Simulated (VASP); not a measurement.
Calculation: PBE GGA, VASP's PBE PAW potentials (set 64) (plane waves; VASP 6.6.1).

The input files of a VASP run:

**POSCAR**
```
ZrSe2
1
    3.8663620000     0.0000000000     0.0000000000
   -1.9331810000     3.3483680000     0.0000000000
    0.0000000000     0.0000000000    17.0998700000
Zr Se
1 2
Direct
  0.0000000000   0.0000000000   0.5000000000
  0.3333330000   0.6666670000   0.5906400000
  0.6666670000   0.3333330000   0.4093600000
```

### INCAR
```
LMAXMIX=4
ISIF=2   # forces and stress, cell fixed
PREC=Accurate
LCHARG=.False.
ENCUT=300
LREAL=.False.
GGA=PE   # PBE
NELM=100   # most electronic steps
LWAVE=.False.
SIGMA=0.1
ISMEAR=-1   # Fermi-Dirac
LASPH=.True.   # aspherical one-centre terms
ALGO=Normal
EDIFF=1E-6
SYSTEM=ZrSe2
```

**KPOINTS**
```
Automatic mesh
0
Gamma
8 8 1
0.5 0.5 0
```

POTCAR, in this order: Zr_sv Se (PBE.64 set). Program: vasp_std.

Output

### OUTCAR
```
 ion  position               nearest neighbor table
   1  0.000  0.000  0.500-   2 2.72   3 2.72   3 2.72   2 2.72   3 2.72   2 2.72
   2  0.333  0.667  0.591-   1 2.72   1 2.72   1 2.72
   3  0.667  0.333  0.409-   1 2.72   1 2.72   1 2.72
  LATTYP: Found a hexagonal cell.
 ALAT       =     3.8663620000
 C/A-ratio  =     4.4227286529
 Subroutine PRICEL returns:
 Original cell was already a primitive cell.
 Subroutine GETGRP returns: Found 12 space group operations
The static configuration has the point symmetry D_3d.
The dynamic configuration has the point symmetry D_3d.
 Subroutine INISYM returns: Found 12 space group operations
 Subroutine IBZKPT returns following result:
 Found     20 irreducible k-points:

 Following reciprocal coordinates:
            Coordinates               Weight
  0.062500  0.062500  0.000000      6.000000
  0.187500  0.062500  0.000000     12.000000
  0.312500  0.062500  0.000000     12.000000
  0.437500  0.062500  0.000000     12.000000
 -0.437500  0.062500  0.000000     12.000000
 -0.312500  0.062500  0.000000     12.000000
 -0.187500  0.062500  0.000000     12.000000
 -0.062500  0.062500  0.000000      6.000000
  0.187500  0.187500  0.000000      6.000000
  0.312500  0.187500  0.000000     12.000000
  0.437500  0.187500  0.000000     12.000000
 -0.437500  0.187500  0.000000     12.000000
 -0.312500  0.187500  0.000000     12.000000
 -0.187500  0.187500  0.000000      6.000000
  0.312500  0.312500  0.000000      6.000000
  0.437500  0.312500  0.000000     12.000000
 -0.437500  0.312500  0.000000     12.000000
 -0.312500  0.312500  0.000000      6.000000
  0.437500  0.437500  0.000000      6.000000
 -0.437500  0.437500  0.000000      6.000000
   k-points           NKPTS =     20   k-points in BZ     NKDIM =     20   number of bands    NBANDS=     16
   number of dos      NEDOS =    301   number of ions     NIONS =      3
...
```

File OSZICAR:
```
       N       E                     dE             d eps       ncg     rms          rms(c)
DAV:   1     0.122372682776E+03    0.12237E+03   -0.89354E+03   848   0.778E+02
DAV:   2    -0.851651163833E+01   -0.13089E+03   -0.12843E+03   832   0.211E+02
DAV:   3    -0.211872266846E+02   -0.12671E+02   -0.12651E+02  1256   0.575E+01
DAV:   4    -0.213860833888E+02   -0.19886E+00   -0.19877E+00   856   0.766E+00
DAV:   5    -0.213986785117E+02   -0.12595E-01   -0.12595E-01  1112   0.119E+00    0.127E+01
DAV:   6    -0.196336046522E+02    0.17651E+01   -0.83120E+00   784   0.146E+01    0.510E+00
DAV:   7    -0.195780299288E+02    0.55575E-01   -0.49534E-01   856   0.414E+00    0.208E+00
DAV:   8    -0.195766290250E+02    0.14009E-02   -0.80872E-02   904   0.168E+00    0.477E-01
DAV:   9    -0.195761349694E+02    0.49406E-03   -0.67967E-03   920   0.636E-01    0.192E-01
DAV:  10    -0.195755518077E+02    0.58316E-03   -0.11324E-03  1024   0.226E-01    0.736E-02
DAV:  11    -0.195753992153E+02    0.15259E-03   -0.10273E-04   808   0.529E-02    0.270E-02
DAV:  12    -0.195752607000E+02    0.13852E-03   -0.28760E-04   888   0.660E-02    0.225E-02
DAV:  13    -0.195753516546E+02   -0.90955E-04   -0.81119E-05   800   0.398E-02    0.139E-02
DAV:  14    -0.195753759931E+02   -0.24339E-04   -0.18096E-05   872   0.158E-02    0.106E-02
DAV:  15    -0.195754541524E+02   -0.78159E-04   -0.93061E-06   816   0.122E-02    0.417E-03
DAV:  16    -0.195754778091E+02   -0.23657E-04   -0.24309E-06   736   0.537E-03    0.404E-03
DAV:  17    -0.195755372181E+02   -0.59409E-04   -0.47810E-06   664   0.655E-03    0.931E-04
DAV:  18    -0.195755536023E+02   -0.16384E-04   -0.12651E-06   656   0.298E-03    0.471E-04
DAV:  19    -0.195755590753E+02   -0.54730E-05   -0.39048E-07   616   0.167E-03    0.323E-04
DAV:  20    -0.195755601626E+02   -0.10873E-05   -0.78701E-08   552   0.798E-04    0.512E-05
DAV:  21    -0.195755602630E+02   -0.10044E-06   -0.83636E-09   400   0.317E-04
   1 F= -.19575560E+02 E0= -.19574640E+02  d E =-.184072E-02
```

### OUTCAR
```
------------------------ aborting loop because EDIFF is reached ----------------------------------------
  FORCE on cell =-STRESS in cart. coord.  units (eV):
  Direction    XX          YY          ZZ          XY          YZ          ZX
  --------------------------------------------------------------------------------------
  Total       -1.0421265     -1.0421267      0.0135733      0.0000000      0.0000000      0.0000000
  in kB       -7.5422775     -7.5422788      0.0982352      0.0000000      0.0000000      0.0000000
  external PRESSURE =      -4.9954403 kB  Pullay stress =       0.0000000 kB
  volume of cell :      221.37
      direct lattice vectors                 reciprocal lattice vectors
     3.866362000  0.000000000  0.000000000     0.258641069  0.149326478  0.000000000
    -1.933181000  3.348368000  0.000000000     0.000000000  0.298652956  0.000000000
     0.000000000  0.000000000 17.099870000     0.000000000  0.000000000  0.058479977
  FREE ENERGIE OF THE ION-ELECTRON SYSTEM (eV)
  ---------------------------------------------------
  free  energy   TOTEN  =       -19.5755602630 eV

  energy  without entropy=      -19.5737195397  energy(sigma->0) =      -19.57463990
```
(Selected blocks of OUTCAR.)

At this cut-off the stress carries a Pulay error, which pulls relaxed volumes low. The cell holds a wide vacuum, so values per volume refer to the whole cell.

The cell is a sheet with vacuum, built from a generated structure.
